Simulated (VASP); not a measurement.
**NbSiO4: single point with r2SCAN**

The system is NbSiO4.

```
Nb Si O
1.0
     6.03970    0.00000    0.00000
     0.00000    2.86471    4.12623
     0.00000   -2.86471    4.12623
Nb Si O
2 2 8
Direct
  0.76762 0.98966 0.98966
  0.23238 0.98966 0.98966
  0.50000 0.63541 0.63541
  0.00000 0.34015 0.34015
  0.28519 0.75749 0.75749
  0.71481 0.75749 0.75749
  0.50000 0.28020 0.76836
  0.50000 0.76836 0.28020
  0.21764 0.22588 0.22588
  0.78236 0.22588 0.22588
  0.00000 0.22853 0.69152
  0.00000 0.69152 0.22853
```

The cell was built by a generator and needn't be a form met in nature.

```yaml
Program: VASP 6.6.1
Task: single point
Functional: r2SCAN
Potentials_or_basis: VASP PAW PBE potentials, release 64 (Nb_sv, Si, O)
Cutoff: 520 eV
k_mesh: 5 × 5 × 5
Occupations: gaussian, width 0.1 eV
Spin: no spin polarisation
```

```
Pressure               : -5.0 GPa
Largest force          : 0.384 eV/Å
Band gap on the k mesh : 0.93 eV, indirect (least direct gap 1.40 eV)
```

Forces in eV/Å, atoms in the order of the input:
```
Nb   0.183  0.000  0.023
Nb  -0.183  0.000  0.023
Si   0.000  0.000  0.117
Si   0.000  0.000 -0.014
O    0.291  0.000 -0.136
O   -0.291  0.000 -0.136
O    0.000  0.202  0.170
O    0.000 -0.202  0.170
O   -0.362  0.000  0.130
O    0.362  0.000  0.130
O    0.000  0.259 -0.239
O    0.000 -0.259 -0.239
```

Stress tensor (GPa, compression positive):
```
-5.13  0.00  0.00
 0.00 -4.61  0.00
 0.00  0.00 -5.33
```

Levels at points of the mesh, in eV from the valence-band top:
| k point | band 38 | band 39 | band 40 | band 41 | band 42 | band 43 | band 44 | band 45 |
| --- | --- | --- | --- | --- | --- | --- | --- | --- |
| (0.00, 0.00, 0.00) | -2.94 | -2.63 | -2.63 | -0.89 | 1.50 | 2.08 | 2.21 | 2.31 |

It took 86 s on 8 MPI ranks on Intel(R) Xeon(R) 6975P-C (Granite Rapids), on a shared host, peak memory 0.43 GiB a rank.

Caveat: the PAW data sets were made with another functional, which shifts forces and pressure a little; an odd mesh through Γ misses points on the zone boundary, where band edges often lie. r2SCAN opens gaps a little over a GGA but as a rule still falls short of measured ones.
